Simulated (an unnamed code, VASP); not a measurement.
## Pt36C (C/Pt(100)) in two plane-wave programs

Wanted: the spread between two codes on one cell, functional and k mesh. Of the first pair: The structure shown is the start of the unnamed-code relaxation below; VASP solves that cell, so the two are compared at the walk's first step.

Program: the unnamed code. Level of theory: plane waves, with VASP 6.6.1 beside it; PBE. Results are calculated unless marked as measured.

**1. Starting point**

The cell holds 37 atoms: 36 Pt and 1 C. Its edges and angles: a = 8.316 Å, b = 8.316 Å, c = 24.901 Å, α = 90.0°, β = 90.0°, γ = 90.0°. Vacuum lies along c.

**2. The unnamed code: relaxation, PBE**

The unnamed code runs on its default PAW (the set named soft_2) files.

The two programs are compared at the cell with which this relaxation starts, whose forces are those of its first step.

input.yaml reads:

```yaml
crystal:
  lattice:
    - [8.3155757469, 0.0, 0.0]
    - [0.0, 8.3155757469, 0.0]
    - [0.0, 0.0, 24.9010472371]
  atoms:
    - { symbol: Pt, position: [0.1666666667, 0.1666666667, 0.3614305822] }
    - { symbol: Pt, position: [0.0, 0.0, 0.4401421312] }
    - { symbol: Pt, position: [0.1666666667, 0.1666666667, 0.5206631727] }
    - { symbol: Pt, position: [0.0, 0.0, 0.5999142823] }
    - { symbol: Pt, position: [0.1666666667, 0.5, 0.3614305822] }
    - { symbol: Pt, position: [0.0, 0.3333333333, 0.4401421312] }
    - { symbol: Pt, position: [0.1666666667, 0.5, 0.5206631727] }
    - { symbol: Pt, position: [0.0, 0.3333333333, 0.5999142823] }
    - { symbol: Pt, position: [0.1666666667, 0.8333333333, 0.3614305822] }
    - { symbol: Pt, position: [0.0, 0.6666666667, 0.4401421312] }
    - { symbol: Pt, position: [0.1666666667, 0.8333333333, 0.5206631727] }
    - { symbol: Pt, position: [0.0, 0.6666666667, 0.5999142823] }
    - { symbol: Pt, position: [0.5, 0.1666666667, 0.3614305822] }
    - { symbol: Pt, position: [0.3333333333, 0.0, 0.4401421312] }
    - { symbol: Pt, position: [0.5, 0.1666666667, 0.5206631727] }
    - { symbol: Pt, position: [0.3333333333, 0.0, 0.5999142823] }
    - { symbol: Pt, position: [0.5, 0.5, 0.3614305822] }
    - { symbol: Pt, position: [0.3333333333, 0.3333333333, 0.4401421312] }
    - { symbol: Pt, position: [0.5, 0.5, 0.5206631727] }
    - { symbol: Pt, position: [0.3333333333, 0.3333333333, 0.5999142823] }
    - { symbol: Pt, position: [0.5, 0.8333333333, 0.3614305822] }
    - { symbol: Pt, position: [0.3333333333, 0.6666666667, 0.4401421312] }
    - { symbol: Pt, position: [0.5, 0.8333333333, 0.5206631727] }
    - { symbol: Pt, position: [0.3333333333, 0.6666666667, 0.5999142823] }
    - { symbol: Pt, position: [0.8333333333, 0.1666666667, 0.3614305822] }
    - { symbol: Pt, position: [0.6666666667, 0.0, 0.4401421312] }
    - { symbol: Pt, position: [0.8333333333, 0.1666666667, 0.5206631727] }
    - { symbol: Pt, position: [0.6666666667, 0.0, 0.5999142823] }
    - { symbol: Pt, position: [0.8333333333, 0.5, 0.3614305822] }
    - { symbol: Pt, position: [0.6666666667, 0.3333333333, 0.4401421312] }
    - { symbol: Pt, position: [0.8333333333, 0.5, 0.5206631727] }
    - { symbol: Pt, position: [0.6666666667, 0.3333333333, 0.5999142823] }
    - { symbol: Pt, position: [0.8333333333, 0.8333333333, 0.3614305822] }
    - { symbol: Pt, position: [0.6666666667, 0.6666666667, 0.4401421312] }
    - { symbol: Pt, position: [0.8333333333, 0.8333333333, 0.5206631727] }
    - { symbol: Pt, position: [0.6666666667, 0.6666666667, 0.5999142823] }
    - { symbol: C, position: [0.1666666667, 0.1666666667, 0.6385694178] }
kpoints:
  mp_grid: { grid: [4, 4, 1] }
hamiltonian:
  xc: pbe
scf:
  occupations: { method: fermi_dirac, width: 0.1 }
  convergence: { dr2_threshold: 1.0e-08 }
efield:
  axis: 3
  dipole_correction: true
  ramp_position: 0.97
  ramp_width: 0.06
relax:
  f_tol: 0.02
  max_steps: 60
  constraints:
    - { sites: [0, 1, 4, 5, 8, 9, 12, 13, 16, 17, 20, 21, 24, 25, 28, 29, 32, 33] }
output:
  write_potential: true
  write_density: true
  volumetric_format: npy
```

On the command line:

```bash
$ dft run input.yaml --threads 4 --pin off --max-ram 16384MiB --backend cpu --events-out ev --progress --plain --runs-dir out
```

Numbers of over 12 decimals in the logs are rounded to 6 here.

The program printed:

```text
Engine: dft, aarch64-unknown-linux-gnu
Pseudopotentials: kind: paw
Pseudopotential: Pt, paw, valence charge 18, recommended cutoff 420 eV (normal), Pt.paw
Pseudopotential: C, paw, valence charge 4, recommended cutoff 420 eV (normal), C.paw
Functional definition: PBE
  parameter kappa = 0.804
  parameter beta = 0.066725
  exchange = pbe_x(kappa = kappa, mu = beta*pi^2/3)
  correlation = pbe_c(beta = beta)
Crystal: 37 atoms, lattice volume = 1721.878 Å³
Basis set: ecut = 420 eV, 33507 PW (Γ), exchange–correlation on 120×120×360 points (8 copies of the dense FFT grid, shifted against one another)
Bands: 392, of which v1, the nominal top of the filled ones, is band 326 counted from 1 (325 counted from 0)
Symmetry: 8 space group operations
Space group: P4mm (ITA 99), of the structure as read, at distance tolerance 1.2e-4 Å
k-points: 6 of 16
Non-local potential: Pt, projectors of the file, l = 0: 3, l = 1: 2, l = 2: 2, l = 3: 1
Non-local potential: C, projectors of the file, l = 0: 2, l = 1: 2, l = 2: 1
PAW form: soft (Blöchl's): semilocal exchange-correlation on the pseudo side does not see the compensation charge
PAW one-centre angular grid: Pt, 590 points (default); XC on 64 Gauss nodes
PAW one-centre angular grid: C, 110 points (default); XC on 64 Gauss nodes
Initial density: superposition of atomic densities (neutral atoms: chi_scale 0, normalization atom), corrected by the library's trained network
Initial wavefunctions: pseudopotential atomic-orbital guess
Functional: x = pbe(κ = 0.804, μ = 0.219515), c = pbe(β = 0.066725)
SCF iter   1: F=—  HF=-451064.241652 eV  |F-HF|=—  |Δ(HF+E_count)|=         —  Δρ=7.79e-3  dr2=7.14e0  ethr=1.77e-3  p=-0.071 e·Å  D=-7.46e-3 V/Å  ΔV_dip=0.19 eV  dr2_dipole=3.00e-1  V_vac-E_F(+/−)=5.36/5.17 eV  ⟨swp⟩=7.0  Hψ=9608  notcnv=0  defer=140
efield: sawtooth ramp at fractional position 0.9700 (set: `efield.ramp_position`, or a place that a band, a saddle search or an elastic batch's reference lends), width 0.0600; the density the first Hamiltonian is built on has a dipole p = -0.071 e·Å; the dipole correction subtracts the counter field D = -7.46e-3 V/Å, which shifts the + side's vacuum level by +0.19 eV against the − side's; the planar-averaged density in the ramp window peaks in size at 5.1e-6 e/Å³
preconditioner: auto → LDOS  [metal: Δε(μ)=0.008 eV  Ē_g=7.062 eV  σ=0.100 eV  W_gap=0.02  n_scr=350 (ndim 8)  ℏωp=17.1 eV  f_vac=0.616  D(μ)=62.33/eV (n_scr^D=496)  β→1.0]
SCF iter   2: F=—  HF=-451064.039989 eV  |F-HF|=—  |Δ(HF+E_count)|=   2.02e-1  Δρ=5.30e-3  dr2=8.24e-1  ethr=1.10e-3  p=-0.025 e·Å  D=-2.62e-3 V/Å  ΔV_dip=0.07 eV  dr2_dipole=5.32e-3  V_vac-E_F(+/−)=5.75/5.69 eV  ⟨swp⟩=2.0  Hψ=2927  notcnv=0  defer=204
SCF iter   3: F=—  HF=-451063.969057 eV  |F-HF|=—  |Δ(HF+E_count)|=   7.09e-2  Δρ=1.91e-3  dr2=6.16e-1  ethr=1.26e-4  p=-0.035 e·Å  D=-3.68e-3 V/Å  ΔV_dip=0.09 eV  dr2_dipole=3.69e-3  V_vac-E_F(+/−)=5.65/5.56 eV  ⟨swp⟩=2.0  Hψ=3415  notcnv=0  defer=204
SCF iter   4: F=—  HF=-451063.935196 eV  |F-HF|=—  |Δ(HF+E_count)|=   3.39e-2  Δρ=8.20e-4  dr2=3.04e-2  ethr=9.45e-5  p=-0.022 e·Å  D=-2.32e-3 V/Å  ΔV_dip=0.06 eV  dr2_dipole=1.64e-3  V_vac-E_F(+/−)=5.73/5.68 eV  ⟨swp⟩=2.0  Hψ=2585  notcnv=0  defer=204
SCF iter   5: F=—  HF=-451063.937234 eV  |F-HF|=—  |Δ(HF+E_count)|=   2.04e-3  Δρ=3.04e-4  dr2=4.57e-3  ethr=4.67e-6  p=-0.025 e·Å  D=-2.60e-3 V/Å  ΔV_dip=0.06 eV  dr2_dipole=4.75e-4  V_vac-E_F(+/−)=5.73/5.66 eV  ⟨swp⟩=2.0  Hψ=3265  notcnv=0  defer=204
SCF iter   6: F=—  HF=-451063.937264 eV  |F-HF|=—  |Δ(HF+E_count)|=   3.02e-5  Δρ=8.45e-5  dr2=5.94e-4  ethr=7.01e-7  p=-0.024 e·Å  D=-2.55e-3 V/Å  ΔV_dip=0.06 eV  dr2_dipole=7.05e-5  V_vac-E_F(+/−)=5.72/5.66 eV  ⟨swp⟩=2.0  Hψ=3114  notcnv=0  defer=204
SCF iter   7: F=—  HF=-451063.937217 eV  |F-HF|=—  |Δ(HF+E_count)|=   4.69e-5  Δρ=3.43e-5  dr2=4.91e-5  ethr=9.10e-8  p=-0.025 e·Å  D=-2.61e-3 V/Å  ΔV_dip=0.07 eV  dr2_dipole=9.45e-6  V_vac-E_F(+/−)=5.72/5.66 eV  ⟨swp⟩=2.0  Hψ=3245  notcnv=0  defer=204
SCF iter   8: F=—  HF=-451063.935993 eV  |F-HF|=—  |Δ(HF+E_count)|=   1.22e-3  Δρ=1.47e-5  dr2=7.81e-6  ethr=7.53e-9  p=-0.025 e·Å  D=-2.63e-3 V/Å  ΔV_dip=0.07 eV  dr2_dipole=9.73e-8  V_vac-E_F(+/−)=5.72/5.66 eV  ⟨swp⟩=2.0  Hψ=3497  notcnv=0  defer=201
SCF iter   9: F=—  HF=-451063.935993 eV  |F-HF|=—  |Δ(HF+E_count)|=   3.81e-7  Δρ=6.82e-6  dr2=1.81e-6  ethr=1.20e-9  p=-0.025 e·Å  D=-2.63e-3 V/Å  ΔV_dip=0.07 eV  dr2_dipole=2.93e-10  V_vac-E_F(+/−)=5.72/5.66 eV  ⟨swp⟩=2.5  Hψ=3642  notcnv=0  defer=201
SCF iter  10: F=—  HF=-451063.935994 eV  |F-HF|=—  |Δ(HF+E_count)|=   1.08e-6  Δρ=3.69e-6  dr2=5.22e-7  ethr=2.77e-10  p=-0.025 e·Å  D=-2.63e-3 V/Å  ΔV_dip=0.07 eV  dr2_dipole=6.37e-9  V_vac-E_F(+/−)=5.72/5.66 eV  ⟨swp⟩=2.0  Hψ=3216  notcnv=0  defer=201
[...]
k-point 5: bands = [... 322 lower, 3.4909, 3.5551, 3.6001, 3.6001, 3.6646, 3.6710, 3.8683, 4.0339, ... 62 higher]
--- Relaxed structure (10 steps of the walk, 9 accepted, 0 SCFs on fresh bases) ---
  F+E_penalty+E_count = -451064.78778004 eV   max|allowed force component| = 5.688e-3 eV/Å
  atoms:
    - { symbol: Pt, position: [0.166667, 0.166667, 0.3614305822] }
    - { symbol: Pt, position: [1.6666659794015235e-11, 1.6666659794015235e-11, 0.4401421312] }
    - { symbol: Pt, position: [0.166667, 0.166667, 0.521433] }
    - { symbol: Pt, position: [-0.00567089, -0.00567089, 0.605640] }
    - { symbol: Pt, position: [0.166667, 0.500000, 0.3614305822] }
    - { symbol: Pt, position: [1.6666659794015235e-11, 0.333333, 0.4401421312] }
    - { symbol: Pt, position: [0.166667, 0.500189, 0.520645] }
    - { symbol: Pt, position: [-0.00567089, 0.339004, 0.605640] }
    - { symbol: Pt, position: [0.166667, 0.833333, 0.3614305822] }
    - { symbol: Pt, position: [1.6666659794015235e-11, 0.666667, 0.4401421312] }
    - { symbol: Pt, position: [0.166667, 0.833144, 0.520645] }
    - { symbol: Pt, position: [0.0006834, 0.666667, 0.600818] }
    - { symbol: Pt, position: [0.500000, 0.166667, 0.3614305822] }
    - { symbol: Pt, position: [0.333333, 1.6666659794015235e-11, 0.4401421312] }
    - { symbol: Pt, position: [0.500189, 0.166667, 0.520645] }
    - { symbol: Pt, position: [0.339004, -0.00567089, 0.605640] }
    - { symbol: Pt, position: [0.500000, 0.500000, 0.3614305822] }
    - { symbol: Pt, position: [0.333333, 0.333333, 0.4401421312] }
    - { symbol: Pt, position: [0.499079, 0.499079, 0.521280] }
    - { symbol: Pt, position: [0.339004, 0.339004, 0.605640] }
    - { symbol: Pt, position: [0.500000, 0.833333, 0.3614305822] }
    - { symbol: Pt, position: [0.333333, 0.666667, 0.4401421312] }
    - { symbol: Pt, position: [0.499079, 0.834255, 0.521280] }
    - { symbol: Pt, position: [0.332650, 0.666667, 0.600818] }
[...]
- { symbol: Pt, position: [0.833333, 0.500000, 0.3614305822] }
    - { symbol: Pt, position: [0.666667, 0.333333, 0.4401421312] }
    - { symbol: Pt, position: [0.834255, 0.499079, 0.521280] }
    - { symbol: Pt, position: [0.666667, 0.332650, 0.600818] }
    - { symbol: Pt, position: [0.833333, 0.833333, 0.3614305822] }
    - { symbol: Pt, position: [0.666667, 0.666667, 0.4401421312] }
    - { symbol: Pt, position: [0.834255, 0.834255, 0.521280] }
    - { symbol: Pt, position: [0.666667, 0.666667, 0.600232] }
    - { symbol: C, position: [0.166667, 0.166667, 0.609324] }
```

It took 48 min on 4 threads of Arm Neoverse N1, shared host; peak memory 12 GiB.

In the SCF lines HF is the Harris–Foulkes energy and dr2 the Hartree energy of the density residual, in eV; the loop may stop once dr2 is under the threshold and the program's other checks hold. Hψ counts applications of the Hamiltonian.

**3. VASP: single point, PBE, start cell, pair 1**

The same cell, functional, mesh and smearing now go to VASP, with its own data sets.

Lines of VASP's logs that name or quote its potential files are left out.

INCAR reads:

```
SYSTEM = Pt36C
PREC = Accurate
ENCUT = 520
EDIFF = 1E-06
NELM = 120
ISMEAR = -1
SIGMA = 0.1
LREAL = Auto
ALGO = Normal
GGA = PE
NBANDS = 211
LASPH = .TRUE.
LORBIT = 11
LWAVE = .FALSE.
LCHARG = .FALSE.
ISIF = 2
LDIPOL = .TRUE.
IDIPOL = 3
DIPOL = 0.5 0.5 0.485
LVHAR = .TRUE.
GGA_COMPAT = .FALSE.
NELMDL = -8
```

POSCAR reads:

```
Pt36C
1.0
    8.3155757469      0.0000000000      0.0000000000
    0.0000000000      8.3155757469      0.0000000000
    0.0000000000      0.0000000000     24.9010472371
Pt C
36 1
Direct
    0.1666666317      0.1666666317      0.3614305822
    0.0000000000      0.0000000000      0.4401421312
    0.1666666317      0.1666666317      0.5206631623
    0.0000000000      0.0000000000      0.5999142870
    0.1666666317      0.5000000152      0.3614305822
    0.0000000000      0.3333333836      0.4401421312
    0.1666666317      0.5000000152      0.5206631623
    0.0000000000      0.3333333836      0.5999142870
    0.1666666317      0.8333332785      0.3614305822
    0.0000000000      0.6666666469      0.4401421312
    0.1666666317      0.8333332785      0.5206631623
    0.0000000000      0.6666666469      0.5999142870
    0.5000000152      0.1666666317      0.3614305822
    0.3333333836      0.0000000000      0.4401421312
    0.5000000152      0.1666666317      0.5206631623
    0.3333333836      0.0000000000      0.5999142870
    0.5000000152      0.5000000152      0.3614305822
    0.3333333836      0.3333333836      0.4401421312
    0.5000000152      0.5000000152      0.5206631623
    0.3333333836      0.3333333836      0.5999142870
    0.5000000152      0.8333332785      0.3614305822
    0.3333333836      0.6666666469      0.4401421312
    0.5000000152      0.8333332785      0.5206631623
    0.3333333836      0.6666666469      0.5999142870
    0.8333332785      0.1666666317      0.3614305822
    0.6666666469      0.0000000000      0.4401421312
    0.8333332785      0.1666666317      0.5206631623
    0.6666666469      0.0000000000      0.5999142870
    0.8333332785      0.5000000152      0.3614305822
    0.6666666469      0.3333333836      0.4401421312
    0.8333332785      0.5000000152      0.5206631623
    0.6666666469      0.3333333836      0.5999142870
    0.8333332785      0.8333332785      0.3614305822
    0.6666666469      0.6666666469      0.4401421312
    0.8333332785      0.8333332785      0.5206631623
    0.6666666469      0.6666666469      0.5999142870
    0.1666666317      0.1666666317      0.6385694083
```

KPOINTS reads:

```
Automatic mesh
0
Gamma
4 4 1
0 0 0
```

PAW data sets: Pt and C (PBE family, release 64).

On the command line:

```bash
$ export OMP_NUM_THREADS=3
$ mpirun -np 1 vasp_std
```

The program printed:

```text
[banner, memory and clock lines left out]
running    1 mpi-ranks, on    1 nodes
[...]
Offloading initialized ...    1 GPUs detected
[...]
LDA part: xc-table for (Slater+PW92), standard interpolation
 POSCAR, INCAR and KPOINTS ok, starting setup
[...]
entering main loop
       N       E                     dE             d eps       ncg     rms          rms(c)
DAV:   1     0.258792735414E+04    0.25879E+04   -0.15663E+05  2532   0.145E+03
DAV:   2     0.691790563142E+01   -0.25810E+04   -0.23991E+04  3000   0.289E+02
DAV:   3    -0.212533270671E+03   -0.21945E+03   -0.19985E+03  3040   0.763E+01
DAV:   4    -0.227624926581E+03   -0.15092E+02   -0.13546E+02  3696   0.170E+01
[...]
DAV:  39    -0.213378798928E+03   -0.14046E-05   -0.59681E-08  1418   0.315E-04    0.235E-04
DAV:  40    -0.213378800167E+03   -0.12385E-05   -0.41310E-08  1421   0.245E-04    0.225E-04
DAV:  41    -0.213378800962E+03   -0.79459E-06   -0.22434E-08  1402   0.207E-04
   1 F= -.21337880E+03 E0= -.21237202E+03  d E =-.201356E+01
```

From OUTCAR (step 3):

```text
  Total      -17.8213696    -17.8213696      3.2103070      0.0000000     -0.0000000      0.0000000
  in kB      -16.5824768    -16.5824768      2.9871353      0.0000000     -0.0000000      0.0000000
  external PRESSURE =     -10.0592728 kB  Pullay stress =       0.0000000 kB

 POSITION                                       TOTAL-FORCE (eV/Angst)
 -----------------------------------------------------------------------------------
      1.38593      1.38593      9.00000         0.000000     -0.000000     -0.060140
      0.00000      0.00000     10.96000         0.008765      0.008765      0.080923
      1.38593      1.38593     12.96506         0.000000     -0.000000     -1.016023
      0.00000      0.00000     14.93849         0.393976      0.393976      1.171341
      1.38593      4.15779      9.00000         0.000000      0.009407     -0.062593
      0.00000      2.77186     10.96000         0.008765     -0.008765      0.080923
      1.38593      4.15779     12.96506         0.000000      0.195562     -0.264871
      0.00000      2.77186     14.93849         0.393976     -0.393976      1.171341
      1.38593      6.92965      9.00000         0.000000     -0.009407     -0.062593
      0.00000      5.54372     10.96000        -0.037567     -0.000000      0.071222
      1.38593      6.92965     12.96506         0.000000     -0.195562     -0.264871
      0.00000      5.54372     14.93849        -0.027643     -0.000000     -0.027410
      4.15779      1.38593      9.00000         0.009407     -0.000000     -0.062593
      2.77186      0.00000     10.96000        -0.008765      0.008765      0.080923
[...]
-----------------------------------------------------------------------------------
    total drift:                               -0.001777     -0.001777     -0.052736

  FREE ENERGIE OF THE ION-ELECTRON SYSTEM (eV)
  ---------------------------------------------------
  free  energy   TOTEN  =      -213.3788009616 eV

  energy  without entropy=     -211.3652438931  energy(sigma->0) =     -212.37202243

[... 3 further parts left out ...]
[key lines of the parts left out:]
E-fermi :  -0.3319
```

**4. Side by side**

Known differences besides the potentials themselves: the data sets hold 652 valence electrons in the unnamed code (on its default PAW (the set named soft_2) files) and 364 in VASP; the cutoff is 420 eV in the unnamed code and 520 eV in VASP (PREC = Accurate, projectors in real space). Total energies have different zeros and are not compared.

Forces on 7 of the 37 atoms, those with the largest forces and the largest differences (eV/Å; atoms numbered as in POSCAR):

```
atom        unnamed x, y, z           VASP x, y, z
 Pt3   0.000, 0.000, -1.020   0.000, 0.000, -1.016
 Pt4    0.399, 0.399, 1.199    0.394, 0.394, 1.171
 Pt7   0.000, 0.194, -0.263   0.000, 0.196, -0.265
 Pt8   0.399, -0.399, 1.199   0.394, -0.394, 1.171
Pt16   -0.399, 0.399, 1.199   -0.394, 0.394, 1.171
Pt20  -0.399, -0.399, 1.199  -0.394, -0.394, 1.171
 C37   0.000, 0.000, -2.443   0.000, 0.000, -2.423
```

The forces differ by 8.2 meV/Å r.m.s., which is 2.3 % of the r.m.s. force of 0.358 eV/Å (both taken over all components). Where the cell holds vacuum, a pressure given here is an average over it and none of the material.

**5. The unnamed code: relaxation, PBE**

This run makes the geometry at which the two programs are then compared.

The structure compared here is the end of the unnamed-code relaxation.

This is the run of step 2 again, met here at its other cell.

(Continued in part 2 of 2.)

[Lines on the potential files, build, host, timing and source positions are cut from VASP's logs without a mark.]

[Logs are printed without paths, hosts, clocks, repeated set-up lines and the standing remarks that a program may print on its own settings, such as how far it seeks lower states.]

[Hosts, paths, dates, database ids (printed as entryN), source tags and the programs' standing remarks are cut or masked in the printed files.]

[VASP runs that did not converge can be left out without a line of their own.]
